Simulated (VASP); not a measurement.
Output of a VASP run:

OUTCAR:
```
 ion  position               nearest neighbor table
   1  0.000  0.000  0.000-   2 2.81   2 2.81   2 2.81   2 2.81   2 2.81   2 2.81   2 2.81   2 2.81
  LATTYP: Found a simple cubic cell.
 ALAT       =     3.2473700000
 Subroutine PRICEL returns:
 Original cell was already a primitive cell.
 Subroutine GETGRP returns: Found 48 space group operations
The static configuration has the point symmetry O_h .
The dynamic configuration has the point symmetry O_h .
 Subroutine INISYM returns: Found 48 space group operations
 Subroutine IBZKPT returns following result:
 Found     56 irreducible k-points:

 Following reciprocal coordinates:
            Coordinates               Weight
  0.000000  0.000000  0.000000      1.000000
  0.100000  0.000000  0.000000      6.000000
  0.200000  0.000000  0.000000      6.000000
  0.300000  0.000000  0.000000      6.000000
  0.400000  0.000000  0.000000      6.000000
  0.500000  0.000000  0.000000      3.000000
  0.100000  0.100000  0.000000     12.000000
  0.200000  0.100000  0.000000     24.000000
  0.300000  0.100000  0.000000     24.000000
  0.400000  0.100000  0.000000     24.000000
  0.500000  0.100000  0.000000     12.000000
  0.200000  0.200000  0.000000     12.000000
  0.300000  0.200000  0.000000     24.000000
  0.400000  0.200000  0.000000     24.000000
  0.500000  0.200000  0.000000     12.000000
  0.300000  0.300000  0.000000     12.000000
  0.400000  0.300000  0.000000     24.000000
  0.500000  0.300000  0.000000     12.000000
  0.400000  0.400000  0.000000     12.000000
  0.500000  0.400000  0.000000     12.000000
  0.500000  0.500000  0.000000      3.000000
  0.100000  0.100000  0.100000      8.000000
  0.200000  0.100000  0.100000     24.000000
  0.300000  0.100000  0.100000     24.000000
  0.400000  0.100000  0.100000     24.000000
  0.500000  0.100000  0.100000     12.000000
  0.200000  0.200000  0.100000     24.000000
  0.300000  0.200000  0.100000     48.000000
  0.400000  0.200000  0.100000     48.000000
  0.500000  0.200000  0.100000     24.000000
  0.300000  0.300000  0.100000     24.000000
  0.400000  0.300000  0.100000     48.000000
  0.500000  0.300000  0.100000     24.000000
  0.400000  0.400000  0.100000     24.000000
  0.500000  0.400000  0.100000     24.000000
  0.500000  0.500000  0.100000      6.000000
  0.200000  0.200000  0.200000      8.000000
  0.300000  0.200000  0.200000     24.000000
  0.400000  0.200000  0.200000     24.000000
  0.500000  0.200000  0.200000     12.000000
   k-points           NKPTS =     56   k-points in BZ     NKDIM =     56   number of bands    NBANDS=     15
   number of dos      NEDOS =    301   number of ions     NIONS =      2
   total plane-waves  NPLWV =  13824
   dimension x,y,z NGX =    24 NGY =   24 NGZ =   24
   dimension x,y,z NGXF=    48 NGYF=   48 NGZF=   48
   ions per type =               1   1
   PREC   = accura    normal or accurate (medium, high low for compatibility)
   ISTART =      0    job   : 0-new  1-cont  2-samecut
   ICHARG =      2    charge: 1-file 2-atom 10-const
   ISPIN  =      1    spin polarized calculation?
   LNONCOLLINEAR =      F non collinear calculations
   LSORBIT =      F    spin-orbit coupling
   INIWAV =      1    electr: 0-lowe 1-rand  2-diag
   ENCUT  =  400.0 eV  29.40 Ry    5.42 a.u.   5.30  5.30  5.30*2*pi/ulx,y,z
   NELM   =    100;   NELMIN=  2; NELMDL= -5     # of ELM steps
   EDIFF  = 0.1E-05   stopping-criterion for ELM
   LREAL  =      F    real-space projection
   NLSPLINE    = F    spline interpolate recip. space projectors
   LMAXMIX     =    6 max onsite mixed and CHGCAR
   VOSKOWN=      0    Vosko Wilk Nusair interpolation
   EDIFFG = -.1E-01   stopping-criterion for IOM
   NSW    =     60    number of steps for IOM
   NBLOCK =      1;   KBLOCK =     60    inner block; outer block
   IBRION =      2    ionic relax: 0-MD 1-quasi-New 2-CG
   NFREE  =      1    steps in history (QN), initial steepest desc. (CG)
...
```

### OSZICAR
```
...
DAV:   5    -0.231320876897E+02    0.64327E-02   -0.73169E-02  1974   0.212E+00    0.262E+00
DAV:   6    -0.231456263400E+02   -0.13539E-01   -0.21477E-02  1757   0.115E+00    0.147E+00
DAV:   7    -0.231429917123E+02    0.26346E-02   -0.16246E-02  1967   0.793E-01    0.169E-01
DAV:   8    -0.231430462174E+02   -0.54505E-04   -0.35465E-04  1820   0.129E-01    0.166E-01
DAV:   9    -0.231430278954E+02    0.18322E-04   -0.15093E-04  1907   0.780E-02    0.196E-02
DAV:  10    -0.231430268387E+02    0.10567E-05   -0.57540E-06  1764   0.238E-02    0.157E-02
DAV:  11    -0.231430267885E+02    0.50140E-07   -0.40237E-07   910   0.439E-03
   2 F= -.23143027E+02 E0= -.23142737E+02  d E =0.191631E+00
       N       E                     dE             d eps       ncg     rms          rms(c)
DAV:   1    -0.269559277203E+02   -0.38129E+01   -0.76338E+01  1708   0.100E+02    0.304E+01
DAV:   2    -0.265040181292E+02    0.45191E+00   -0.69656E+01  2024   0.504E+01    0.208E+01
DAV:   3    -0.233976120116E+02    0.31064E+01   -0.22199E+01  1906   0.259E+01    0.264E+00
DAV:   4    -0.233703459010E+02    0.27266E-01   -0.66102E-01  1723   0.737E+00    0.131E+00
DAV:   5    -0.233775379891E+02   -0.71921E-02   -0.14578E-02  2059   0.904E-01    0.864E-01
DAV:   6    -0.233838936260E+02   -0.63556E-02   -0.11850E-02  1974   0.785E-01    0.265E-01
DAV:   7    -0.233840588135E+02   -0.16519E-03   -0.27289E-04  1972   0.114E-01    0.842E-02
DAV:   8    -0.233840547603E+02    0.40532E-05   -0.20736E-05  1883   0.414E-02    0.177E-02
DAV:   9    -0.233840544814E+02    0.27898E-06   -0.30458E-06  1620   0.164E-02
   3 F= -.23384054E+02 E0= -.23383708E+02  d E =-.493966E-01
       N       E                     dE             d eps       ncg     rms          rms(c)
DAV:   1    -0.233848414324E+02   -0.78667E-03   -0.14973E-02  1708   0.135E+00    0.470E-01
DAV:   2    -0.233847758500E+02    0.65582E-04   -0.12616E-02  1927   0.724E-01    0.411E-01
DAV:   3    -0.233841289178E+02    0.64693E-03   -0.42018E-03  1918   0.354E-01    0.400E-02
DAV:   4    -0.233841110609E+02    0.17857E-04   -0.16706E-04  1736   0.122E-01    0.249E-02
DAV:   5    -0.233841117504E+02   -0.68942E-06   -0.40676E-06  1957   0.140E-02
   4 F= -.23384112E+02 E0= -.23383777E+02  d E =-.494539E-01
       N       E                     dE             d eps       ncg     rms          rms(c)
DAV:   1    -0.233844190651E+02   -0.30800E-03   -0.65790E-03  1708   0.890E-01    0.313E-01
DAV:   2    -0.233843905495E+02    0.28516E-04   -0.55666E-03  1927   0.480E-01    0.271E-01
DAV:   3    -0.233841066047E+02    0.28394E-03   -0.18529E-03  1918   0.235E-01    0.262E-02
DAV:   4    -0.233840991589E+02    0.74459E-05   -0.72805E-05  1736   0.803E-02    0.167E-02
DAV:   5    -0.233840994872E+02   -0.32832E-06   -0.16370E-06  1469   0.923E-03
   5 F= -.23384099E+02 E0= -.23383771E+02  d E =-.494416E-01
       N       E                     dE             d eps       ncg     rms          rms(c)
DAV:   1    -0.233848157382E+02   -0.71658E-03   -0.14676E-02  1701   0.133E+00    0.461E-01
DAV:   2    -0.233847448708E+02    0.70867E-04   -0.12247E-02  1927   0.712E-01    0.405E-01
DAV:   3    -0.233841208547E+02    0.62402E-03   -0.40931E-03  1918   0.348E-01    0.413E-02
DAV:   4    -0.233841024296E+02    0.18425E-04   -0.16845E-04  1736   0.122E-01    0.245E-02
DAV:   5    -0.233841030162E+02   -0.58657E-06   -0.39298E-06  1942   0.139E-02
   6 F= -.23384103E+02 E0= -.23383764E+02  d E =-.352898E-05
```

OUTCAR:
```
------------------------ aborting loop because EDIFF is reached ----------------------------------------
  FORCE on cell =-STRESS in cart. coord.  units (eV):
  Direction    XX          YY          ZZ          XY          YZ          ZX
  --------------------------------------------------------------------------------------
  Total       -0.0125917     -0.0125917     -0.0125917     -0.0000000     -0.0000000      0.0000000
  in kB       -0.6178257     -0.6178257     -0.6178257     -0.0000000     -0.0000000      0.0000000
  external PRESSURE =      -0.6178257 kB  Pullay stress =       0.0000000 kB
  volume of cell :       32.65
      direct lattice vectors                 reciprocal lattice vectors
     3.196269288 -0.000000000  0.000000000     0.312864753 -0.000000000  0.000000000
     0.000000000  3.196269288  0.000000000     0.000000000  0.312864753  0.000000000
    -0.000000000 -0.000000000  3.196269288    -0.000000000 -0.000000000  0.312864753
  FREE ENERGIE OF THE ION-ELECTRON SYSTEM (eV)
  ---------------------------------------------------
  free  energy   TOTEN  =       -23.3841030162 eV

  energy  without entropy=      -23.3830865724  energy(sigma->0) =      -23.38376420

 reached required accuracy - stopping structural energy minimisation
```
(Selected blocks of OUTCAR.)

**POSCAR**
```
HfTc
1
    3.2473700000     0.0000000000     0.0000000000
    0.0000000000     3.2473700000     0.0000000000
    0.0000000000     0.0000000000     3.2473700000
Hf Tc
1 1
Direct
  0.0000000000   0.0000000000   0.0000000000
  0.5000000000   0.5000000000   0.5000000000
```

Q: Write an INCAR and KPOINTS that could have produced this output.

A: One answer among several that fit: the input of the run itself, LDA (Ceperley-Alder, Perdew-Zunger), plane waves, VASP's LDA PAW potentials (set 64).

INCAR:
```
SYSTEM = HfTc
PREC = Accurate
ENCUT = 400
EDIFF = 1E-6
NELM = 100
ALGO = Normal
LREAL = .FALSE.
LASPH = .TRUE.
ISMEAR = 1
SIGMA = 0.1
LMAXMIX = 6
LWAVE = .FALSE.
LCHARG = .FALSE.
IBRION = 2
ISIF = 3
NSW = 60
EDIFFG = -0.01
```

**KPOINTS**
```
Automatic mesh
0
Gamma
10 10 10
0 0 0
```

POTCAR, in this order: Hf_pv Tc_pv (LDA.64 set). Program: vasp_std.

Energy and stress use the plane-wave basis of the starting cell.

The structure comes from a computed database's HfTc entry (Pm-3m); how it stands against other phases isn't given here. This run relaxes it. Symmetry was kept, so distortions that lower it aren't found. The electron count is odd and the run is not spin-polarised, which forces a metal.
